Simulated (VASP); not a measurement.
These are PBEsol GGA, VASP's PBE PAW potentials (set 64) (plane waves; VASP 6.6.1) values and carry that method's errors.

A VASP calculation is set up with these files.

**INCAR**
```
SYSTEM = HgTe
PREC = Accurate
ENCUT = 500
EDIFF = 1E-6
NELM = 100
ALGO = Normal
LREAL = .FALSE.
LASPH = .TRUE.
ISMEAR = 1
SIGMA = 0.1
GGA = PS
LMAXMIX = 6
LWAVE = .FALSE.
LCHARG = .FALSE.
IBRION = 2
ISIF = 3
NSW = 30
EDIFFG = -0.01
LATTICE_CONSTRAINTS = .FALSE. .FALSE. .TRUE.
```

### KPOINTS
```
Automatic mesh
0
Gamma
7 7 5
0 0 0
```

### POSCAR
```
HgTe
1
    4.4719763453     0.0000000000     0.0000000000
    0.0000000000     4.4719763453     0.0000000000
    0.0000000000     0.0000000000     6.6580657754
Hg Te
2 2
Direct
  1.0000000000   1.0000000000   1.0000000000
  0.5000000000   0.5000000000   0.5000000000
  0.5000000000   0.0000000000   0.2500000000
  0.0000000000   0.5000000000   0.7500000000
```

POTCAR, in this order: Hg Te (PBE.64 set). Program: vasp_std.

Output

OSZICAR:
```
       N       E                     dE             d eps       ncg     rms          rms(c)
DAV:   1     0.233034466349E+03    0.23303E+03   -0.15653E+04  1320   0.138E+03
DAV:   2     0.291917789153E+01   -0.23012E+03   -0.22444E+03  1482   0.314E+02
DAV:   3    -0.902822709559E+01   -0.11947E+02   -0.11822E+02  1560   0.714E+01
DAV:   4    -0.918901393213E+01   -0.16079E+00   -0.16068E+00  1686   0.769E+00
DAV:   5    -0.919042554015E+01   -0.14116E-02   -0.14116E-02  1572   0.753E-01    0.115E+01
DAV:   6    -0.873029842009E+01    0.46013E+00   -0.12818E+00  1416   0.134E+01    0.884E+00
DAV:   7    -0.871803519381E+01    0.12263E-01   -0.43224E-01  1386   0.402E+00    0.288E+00
DAV:   8    -0.871073892125E+01    0.72963E-02   -0.56878E-02  1386   0.259E+00    0.100E+00
DAV:   9    -0.871073982952E+01   -0.90827E-06   -0.47228E-03  1482   0.709E-01    0.317E-01
DAV:  10    -0.871061990006E+01    0.11993E-03   -0.64969E-04  1490   0.249E-01    0.511E-02
DAV:  11    -0.871062975840E+01   -0.98583E-05   -0.22416E-04  1362   0.128E-01    0.526E-02
DAV:  12    -0.871062518486E+01    0.45735E-05   -0.19362E-05  1478   0.447E-02    0.336E-02
DAV:  13    -0.871062443900E+01    0.74586E-06   -0.10932E-05  1424   0.192E-02    0.204E-02
DAV:  14    -0.871062475444E+01   -0.31544E-06   -0.10926E-06   888   0.704E-03
   1 F= -.87106248E+01 E0= -.87105648E+01  d E =-.871062E+01
       N       E                     dE             d eps       ncg     rms          rms(c)
DAV:   1    -0.876673055430E+01   -0.56106E-01   -0.16426E+00  1392   0.114E+01    0.169E+00
DAV:   2    -0.872503010568E+01    0.41700E-01   -0.11153E-01  1428   0.403E+00    0.618E-01
DAV:   3    -0.871953161113E+01    0.54985E-02   -0.13105E-02  1416   0.905E-01    0.569E-01
DAV:   4    -0.871802052878E+01    0.15111E-02   -0.21668E-03  1434   0.374E-01    0.996E-02
DAV:   5    -0.871778458133E+01    0.23595E-03   -0.90307E-04  1494   0.312E-01    0.813E-02
DAV:   6    -0.871779245446E+01   -0.78731E-05   -0.88154E-05  1398   0.963E-02    0.520E-02
DAV:   7    -0.871778773557E+01    0.47189E-05   -0.52333E-05  1446   0.810E-02    0.792E-03
DAV:   8    -0.871778764997E+01    0.85608E-07   -0.74362E-06  1410   0.283E-02
   2 F= -.87177876E+01 E0= -.87177200E+01  d E =-.716290E-02
       N       E                     dE             d eps       ncg     rms          rms(c)
DAV:   1    -0.873501475765E+01   -0.17227E-01   -0.54426E-01  1398   0.655E+00    0.960E-01
DAV:   2    -0.872121401475E+01    0.13801E-01   -0.36899E-02  1422   0.231E+00    0.349E-01
DAV:   3    -0.871938854946E+01    0.18255E-02   -0.44270E-03  1416   0.524E-01    0.321E-01
DAV:   4    -0.871889917005E+01    0.48938E-03   -0.72399E-04  1434   0.219E-01    0.551E-02
DAV:   5    -0.871881952908E+01    0.79641E-04   -0.30831E-04  1494   0.183E-01    0.462E-02
DAV:   6    -0.871882189061E+01   -0.23615E-05   -0.29417E-05  1410   0.558E-02    0.298E-02
DAV:   7    -0.871882061160E+01    0.12790E-05   -0.19075E-05  1440   0.487E-02    0.660E-03
DAV:   8    -0.871882038044E+01    0.23116E-06   -0.30509E-06   976   0.196E-02
   3 F= -.87188204E+01 E0= -.87187497E+01  d E =-.819563E-02
```

**OUTCAR**
```
------------------------ aborting loop because EDIFF is reached ----------------------------------------
  FORCE on cell =-STRESS in cart. coord.  units (eV):
  Direction    XX          YY          ZZ          XY          YZ          ZX
  --------------------------------------------------------------------------------------
  Total        1.0518004      1.0518004     -0.0129314      0.0000000      0.0000000      0.0000000
  in kB       12.4332796     12.4332796     -0.1528613      0.0000000      0.0000000      0.0000000
  external PRESSURE =       8.2378993 kB  Pullay stress =       0.0000000 kB
  volume of cell :      135.54
      direct lattice vectors                 reciprocal lattice vectors
     4.471976345  0.000000000  0.000000000     0.223614779  0.000000000  0.000000000
     0.000000000  4.471976345  0.000000000     0.000000000  0.223614779  0.000000000
     0.000000000  0.000000000  6.777338858     0.000000000  0.000000000  0.147550539
 POSITION                                       TOTAL-FORCE (eV/Angst)
 -----------------------------------------------------------------------------------
      0.00000      0.00000      0.00000        -0.000000     -0.000000      0.000000
      2.23599      2.23599      3.38867         0.000000     -0.000000      0.000000
      2.23599      0.00000      1.69433         0.000000      0.000000     -0.000000
      0.00000      2.23599      5.08300         0.000000      0.000000      0.000000
 -----------------------------------------------------------------------------------
    total drift:                                0.000000      0.000000      0.000000
  FREE ENERGIE OF THE ION-ELECTRON SYSTEM (eV)
  ---------------------------------------------------
  free  energy   TOTEN  =        -8.7188203804 eV

  energy  without entropy=       -8.7186082872  energy(sigma->0) =       -8.71874968

 reached required accuracy - stopping structural energy minimisation
```
(Selected blocks of OUTCAR.)

File CONTCAR:
```
HgTe
   1.00000000000000
     4.4719763452999999    0.0000000000000000    0.0000000000000000
     0.0000000000000000    4.4719763452999999    0.0000000000000000
     0.0000000000000000    0.0000000000000000    6.7773388578648248
  Hg              Te
     2     2
Direct
     0.0000000000000000    0.0000000000000000    0.0000000000000000
     0.5000000000000000    0.5000000000000000    0.5000000000000000
     0.5000000000000000    0.0000000000000000    0.2500000000000000
     0.0000000000000000    0.5000000000000000    0.7500000000000000
```

The compound is HgTe in the zinc blende structure. This cell is a film held at an in-plane strain of -3 % and -3 %. Symmetry was kept, so distortions that lower it aren't found.
